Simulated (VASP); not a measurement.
Here is the system:

```
Zn
1.0
    1.33000    -2.30363     0.00000
    1.33000     2.30363     0.00000
    0.00000     0.00000     4.95000
Zn
2
Direct
  0.33333   0.66667   0.25000
  0.66667   0.33333   0.75000
```

These are vdW-DF-cx, VASP's PBE PAW potentials (set 64) (plane waves; VASP) values and carry that method's errors. Run with 520 eV cut-off, 14×14×7 Γ-centred mesh, first-order Methfessel-Paxton smearing of 0.10 eV, potentials Zn.

Energy and stress use the plane-wave basis of the starting cell.

### Question
The ions, cell shape and volume are relaxed. Give the cell that the relaxation ends in.

### Answer

```
Zn
1.0
    1.32851    -2.30104     0.00000
    1.32851     2.30104     0.00000
    0.00000     0.00000     4.67029
Zn
2
Cartesian
  1.32851   0.76702   1.16757
  1.32851  -0.76702   3.50271
```
Space group P6_3/mmc (194), at a tolerance of 0.03 Å.

### Question
How do energy and volume change from the first to the last step?

### Answer
The energy (σ→0) changes by -12.4 meV/atom and the volume by -5.9 %, in 22 ionic steps.

The compound is Zn in the hcp structure. This run relaxes it. Symmetry was kept, so distortions that lower it aren't found.
